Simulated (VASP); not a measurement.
**A VASP 6.6.1 single-point calculation on ScBi**

INCAR

```
ENCUT = 520
LCHARG = .FALSE.
PREC = Accurate
SIGMA = 0.02
ISMEAR = -1
EDIFF = 1E-7
NELMIN = 4
LASPH = .TRUE.
NBANDS = 20
GGA = PE
ISIF = 2
LWAVE = .FALSE.
NELM = 120
NSW = 0
IBRION = -1
LREAL = .FALSE.
```

KPOINTS

```
KPOINTS created by Atomic Simulation Environment
0
Gamma
8 8 8
0 0 0
```

POSCAR

```
Sc Bi
 1.0000000000000000
    -0.0000000000000000    3.0069059378768852    3.0069059378768852
     3.0069059378768852   -0.0000000000000000    3.0069059378768852
     3.0069059378768852    3.0069059378768852   -0.0000000000000000
 Sc  Bi
   1   1
Cartesian
 -0.0000000000000000 -0.0000000000000000 -0.0000000000000000
  3.0069059378768848  3.0069059378768848  3.0069059378768848
```

The recommended PBE PAW datasets give the neutral cell 26 valence electrons.

Command

```
mpirun -np 1 vasp_std
```

OSZICAR

```
N       E                     dE             d eps       ncg     rms          rms(c)
DAV:   1     0.268088956083E+03    0.26809E+03   -0.13111E+04  1160   0.150E+03
DAV:   2     0.566488593392E+01   -0.26242E+03   -0.25901E+03  1160   0.454E+02
DAV:   3    -0.121645460563E+02   -0.17829E+02   -0.17460E+02  1348   0.133E+02
DAV:   4    -0.129911406819E+02   -0.82659E+00   -0.81863E+00  1564   0.299E+01
DAV:   5    -0.130291244546E+02   -0.37984E-01   -0.37982E-01  1692   0.667E+00    0.670E+00
DAV:   6    -0.115087528054E+02    0.15204E+01   -0.31303E+00  1564   0.194E+01    0.156E+00
DAV:   7    -0.114938629052E+02    0.14890E-01   -0.16434E-01  1400   0.397E+00    0.943E-01
DAV:   8    -0.114917158058E+02    0.21471E-02   -0.42232E-02  1500   0.258E+00    0.271E-01
DAV:   9    -0.114923694559E+02   -0.65365E-03   -0.86132E-03  1624   0.121E+00    0.167E-01
DAV:  10    -0.114916684406E+02    0.70102E-03   -0.29976E-03  1556   0.660E-01    0.434E-02
DAV:  11    -0.114916993161E+02   -0.30876E-04   -0.31722E-04  1564   0.234E-01    0.322E-02
DAV:  12    -0.114916670324E+02    0.32284E-04   -0.47075E-05  1584   0.775E-02    0.110E-02
DAV:  13    -0.114916646309E+02    0.24015E-05   -0.88690E-06  1892   0.280E-02    0.321E-03
DAV:  14    -0.114916647362E+02   -0.10526E-06   -0.38449E-07  1516   0.681E-03    0.455E-04
DAV:  15    -0.114916646482E+02    0.87975E-07   -0.17863E-08   716   0.174E-03
   1 F= -.11491665E+02 E0= -.11491139E+02  d E =-.105178E-02
```

From OUTCAR

```
k-points           NKPTS =     29   k-points in BZ     NKDIM =     29   number of bands    NBANDS=     20

   NELECT =      26.0000    total number of electrons

   dimension x,y,z NGX =    32 NGY =   32 NGZ =   32
   dimension x,y,z NGXF=    64 NGYF=   64 NGZF=   64

  energy-cutoff  :      520.00
  volume of cell :       54.37
      direct lattice vectors                 reciprocal lattice vectors
     0.000000000  3.006905938  3.006905938    -0.166283885  0.166283885  0.166283885
     3.006905938  0.000000000  3.006905938     0.166283885 -0.166283885  0.166283885
     3.006905938  3.006905938  0.000000000     0.166283885  0.166283885 -0.166283885

 k-points in reciprocal lattice and weights: KPOINTS created by Atomic Simulation Env
   0.00000000  0.00000000  0.00000000       0.002
   0.12500000  0.00000000  0.00000000       0.016
   0.25000000  0.00000000  0.00000000       0.016
   0.37500000  0.00000000  0.00000000       0.016
   0.50000000  0.00000000  0.00000000       0.008
   0.12500000  0.12500000  0.00000000       0.012
   0.25000000  0.12500000  0.00000000       0.047
   0.37500000  0.12500000  0.00000000       0.047
   ...

 E-fermi :   6.1979

 k-point     1 :       0.0000    0.0000    0.0000
  band No.  band energies     occupation
      1     -44.0374      2.00000
      2     -22.6574      2.00000
      3     -22.6574      2.00000
      4     -22.6574      2.00000
      5     -16.0016      2.00000
      6     -16.0016      2.00000
      7     -15.9473      2.00000
      8     -15.9473      2.00000
      9     -15.9473      2.00000
     10      -5.5067      2.00000
     11       6.8537      0.00000
     12       6.8537      0.00000
     13       6.8537      0.00000
     14       7.2134      0.00000
     15       7.2134      0.00000
     16       7.3920      0.00000
     17       7.3920      0.00000
     18       7.3920      0.00000
     19       9.4578      0.00000
     20      13.0010      0.00000

 k-point     2 :       0.1250    0.0000    0.0000
  band No.  band energies     occupation
      1     -44.0372      2.00000
      2     -22.6622      2.00000
      3     -22.6591      2.00000
      4     -22.6591      2.00000
      5     -15.9977      2.00000
      6     -15.9977      2.00000
      7     -15.9460      2.00000
      8     -15.9448      2.00000
      9     -15.9448      2.00000
     10      -5.3620      2.00000
     11       5.5129      2.00000
     12       6.1351      1.91737
     13       6.1351      1.91737
     14       7.0199      0.00000
     15       7.0199      0.00000
     16       7.3411      0.00000
     17       8.5338      0.00000
     18       8.5338      0.00000
     19      10.7229      0.00000
     20      13.0323      0.00000

 k-point     3 :       0.2500    0.0000    0.0000
  band No.  band energies     occupation
      1     -44.0365      2.00000
      2     -22.6738      2.00000
      3     -22.6633      2.00000
      4     -22.6633      2.00000
      5     -15.9885      2.00000
      6     -15.9885      2.00000
      7     -15.9430      2.00000
      8     -15.9387      2.00000
      9     -15.9387      2.00000
     10      -4.9696      2.00000
     11       3.6052      2.00000
     12       5.2728      2.00000
     13       5.2728      2.00000
     14       7.2777      0.00000
     15       7.2777      0.00000
     16       7.4389      0.00000
     17       9.7391      0.00000
     18       9.7391      0.00000
     19      11.0101      0.00000
     20      13.8518      0.00000

 ...

  Total        0.1944725      0.1944725      0.1944725      0.0000000      0.0000000     -0.0000000
  in kB        5.7303242      5.7303242      5.7303242      0.0000000      0.0000000     -0.0000000
  external PRESSURE =       5.7303242 kB  Pullay stress =       0.0000000 kB

 POSITION                                       TOTAL-FORCE (eV/Angst)
 -----------------------------------------------------------------------------------
      0.00000      0.00000      0.00000         0.000000     -0.000000     -0.000000
      3.00691      3.00691      3.00691         0.000000      0.000000      0.000000
 -----------------------------------------------------------------------------------
    total drift:                                0.000000     -0.000000      0.000000

  FREE ENERGIE OF THE ION-ELECTRON SYSTEM (eV)
  ---------------------------------------------------
  free  energy   TOTEN  =       -11.4916646482 eV

  energy  without entropy=      -11.4906128644  energy(sigma->0) =      -11.49113876
```

It converged. Results: gap between bands v and c on the k mesh -1.10 eV (bands overlap: a metal); least direct gap on the k mesh 0.36 eV; pressure 0.6 GPa. Band v is the last that the valence electrons fill when counted band by band, and c is the next.

On sound settings PBE gives a gap of -1.10 eV on its mesh and a pressure of 0.6 GPa for the intended cell.

The run took about 33 s on one core of a shared host (Intel Xeon Platinum 8488C) and held 0.18 GiB at most.
